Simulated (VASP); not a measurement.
All values below come from r2SCAN meta-GGA, VASP's PBE PAW potentials (set 64) (plane waves; VASP 6.6.1).

The input files of a VASP run:

### INCAR
```
ALGO=Normal
EDIFF=1E-7
EDIFFG=-0.01
ENCUT=480
IBRION=2
ISIF=3
ISMEAR=0
LASPH=T
LCHARG=F
LMAXMIX=4
LMIXTAU=T
LREAL=F
LWAVE=F
METAGGA=R2SCAN
NELM=100
NSW=40
PREC=Accurate
PSTRESS=200
SIGMA=0.05
SYSTEM=ZnSe
```

File KPOINTS:
```
K-points
0
Gamma
 8 8 8
0 0 0
```

**POSCAR**
```
ZnSe
1
    0.0000000000     2.8286523830     2.8286523830
    2.8286523830     0.0000000000     2.8286523830
    2.8286523830     2.8286523830    -0.0000000000
Zn Se
1 1
Direct
  0.0000000000   0.0000000000   0.0000000000
  0.2500000000   0.2500000000   0.2500000000
```

POTCAR, in this order: Zn Se (PBE.64 set). Program: vasp_std.

Energy and stress use the plane-wave basis of the starting cell.

**Question.** Estimate the energy per atom (σ→0), volume per atom, band gap (on the k-mesh).

**Answer.** 
```json
{
  "energy per atom (σ→0)": "-12.242 eV/atom",
  "band gap (on the k-mesh)": "2.79 eV",
  "volume_per_atom": "18.68 Å^3/atom"
}
```

OSZICAR:
```
...
DAV:   3    -0.244846544289E+02    0.81282E-04   -0.77927E-05   759   0.118E-01    0.449E-02
DAV:   4    -0.244846211584E+02    0.33270E-04   -0.10657E-04   839   0.136E-01    0.178E-02
DAV:   5    -0.244846284254E+02   -0.72669E-05   -0.84509E-06   769   0.365E-02    0.149E-02
DAV:   6    -0.244846254657E+02    0.29597E-05   -0.15024E-05   906   0.349E-02    0.838E-03
DAV:   7    -0.244846265103E+02   -0.10446E-05   -0.44718E-06   764   0.260E-02    0.230E-03
DAV:   8    -0.244846263994E+02    0.11093E-06   -0.41376E-07   754   0.757E-03    0.166E-03
DAV:   9    -0.244846264026E+02   -0.32205E-08   -0.15944E-07   649   0.439E-03
   7 F= -.19820864E+02 E0= -.19820864E+02  d E =-.185781E-04
```

The compound is ZnSe in the zinc blende structure. This run relaxes it under an external pressure of 20 GPa, where zinc blende is no longer the stable phase: real ZnSe turns into a metallic rocksalt form below this pressure. F and E0 in the last OSZICAR line include the pressure–volume term; the energy per atom in the answer doesn't. Symmetry was kept, so distortions that lower it aren't found.
